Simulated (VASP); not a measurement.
Method: optB88-vdW, VASP's PBE PAW potentials (set 64) (plane waves; VASP).

VASP input:

### KPOINTS
```
k-points along high-symmetry lines
10
Line-mode
Reciprocal
  0.000000   0.000000   0.000000 ! GAMMA
 -0.000000   0.500000   0.000000 ! M

 -0.000000   0.500000   0.000000 ! M
 -0.333333   0.666667   0.000000 ! K

 -0.333333   0.666667   0.000000 ! K
  0.000000   0.000000   0.000000 ! GAMMA

  0.000000   0.000000   0.000000 ! GAMMA
  0.000000   0.000000   0.500000 ! A

  0.000000   0.000000   0.500000 ! A
 -0.000000   0.500000   0.500000 ! L

 -0.000000   0.500000   0.500000 ! L
 -0.333333   0.666667   0.500000 ! H

 -0.333333   0.666667   0.500000 ! H
  0.000000   0.000000   0.500000 ! A

 -0.000000   0.500000   0.500000 ! L
 -0.000000   0.500000   0.000000 ! M

 -0.333333   0.666667   0.500000 ! H
 -0.333333   0.666667   0.000000 ! K
```

**INCAR**
```
SYSTEM = MnSb
PREC = Accurate
ENCUT = 520
EDIFF = 1E-7
NELM = 100
ALGO = Normal
LREAL = .FALSE.
LASPH = .TRUE.
ISMEAR = 0
SIGMA = 0.05
GGA = BO
PARAM1 = 0.1833333333
PARAM2 = 0.22
LUSE_VDW = .TRUE.
AGGAC = 0.0
LMAXMIX = 4
ISPIN = 2
MAGMOM = 3.1 3.1 -0.1 -0.1
LORBIT = 11
LWAVE = .FALSE.
LCHARG = .FALSE.
ICHARG = 11
```

**POSCAR**
```
MnSb
1
    2.0407465225    -3.5346767414     0.0000000000
    2.0407465225     3.5346767414     0.0000000000
    0.0000000000     0.0000000000     5.5985083838
Mn Sb
2 2
Direct
  0.0000000000   0.0000000000   0.5000000000
  0.0000000000   0.0000000000   0.0000000000
  0.3333330000   0.6666670000   0.2500000000
  0.6666670000   0.3333330000   0.7500000000
```

POTCAR, in this order: Mn_pv Sb (PBE.64 set). Program: vasp_std. Read from the step before: CHGCAR.

Output

File OSZICAR:
```
       N       E                     dE             d eps       ncg     rms          rms(c)
DAV:   1     0.314737886944E+03    0.31474E+03   -0.19662E+04 10248   0.145E+03
DAV:   2    -0.104187344151E+00   -0.31484E+03   -0.30523E+03  9495   0.394E+02
DAV:   3    -0.146593804400E+02   -0.14555E+02   -0.13921E+02 10814   0.940E+01
DAV:   4    -0.149676630982E+02   -0.30828E+00   -0.30708E+00  9795   0.130E+01
DAV:   5    -0.149748326224E+02   -0.71695E-02   -0.71690E-02 10305   0.225E+00
DAV:   6    -0.149751532168E+02   -0.32059E-03   -0.32059E-03 10492   0.427E-01
DAV:   7    -0.149751648762E+02   -0.11659E-04   -0.11660E-04 11011   0.675E-02
DAV:   8    -0.149751650480E+02   -0.17174E-06   -0.17037E-06 10329   0.816E-03
DAV:   9    -0.149751650496E+02   -0.16644E-08   -0.22100E-08  5803   0.119E-03
   1 F= -.14975165E+02 E0= -.14972186E+02  d E =-.595898E-02  mag=     6.1945
```

**OUTCAR**
```



 magnetization (x)

# of ion       s       p       d       tot
------------------------------------------
    1        0.035   0.022   2.992   3.049
    2        0.035   0.022   2.992   3.049
    3        0.013  -0.123   0.005  -0.105
    4        0.013  -0.123   0.005  -0.105
--------------------------------------------------
tot          0.096  -0.202   5.992   5.887
```
(Selected blocks of OUTCAR.)

### OUTCAR
```
 val. band max:        8.4380991041   @ k =  -0.0370   0.5185   0.5000

 cond. band min:       8.4461071168   @ k =   0.0000   0.5000   0.5000



 spin component 1

 k-point     1 :       0.0000    0.0000    0.0000
  band No.  band energies     occupation
      1     -41.3399      1.00000
      2     -41.3399      1.00000
      3     -41.3288      1.00000
      4     -41.3288      1.00000
      5     -41.0690      1.00000
      6     -40.9546      1.00000
      7      -3.6483      1.00000
      8      -0.3444      1.00000
      9       2.5034      1.00000
     10       4.3395      1.00000
     11       4.3395      1.00000
     12       5.1344      1.00000
     13       5.4718      1.00000
     14       5.4718      1.00000
     15       5.8208      1.00000
     16       5.8208      1.00000
     17       6.7005      1.00000
     18       6.7005      1.00000
     19       8.2078      1.00000
     20       8.8204      0.00000
     21       8.8204      0.00000
     22      10.8043      0.00000
     23      10.8043      0.00000
     24      11.1343      0.00000
     25      11.4867      0.00000

 k-point     2 :       0.0000    0.0556    0.0000
  band No.  band energies     occupation
      1     -41.3399      1.00000
      2     -41.3399      1.00000
      3     -41.3288      1.00000
      4     -41.3288      1.00000
      5     -41.0689      1.00000
      6     -40.9546      1.00000
      7      -3.6139      1.00000
      8      -0.3468      1.00000
      9       2.5438      1.00000
     10       4.3433      1.00000
     11       4.3505      1.00000
     12       5.1258      1.00000
     13       5.4507      1.00000
     14       5.4580      1.00000
     15       5.7980      1.00000
     16       5.8293      1.00000
     17       6.6935      1.00000
     18       6.7003      1.00000
     19       8.1967      1.00000
     20       8.5311      0.00529
     21       8.7085      0.00000
     22      10.4896      0.00000
...
```

The density is held fixed in this step, so its total energy and stress have no physical meaning. Unless said otherwise, spin-orbit coupling is left out, though it shifts the bands of the heavy elements here.

The compound is MnSb in the NiAs type structure. It was relaxed first, which changed the volume by -6 %.
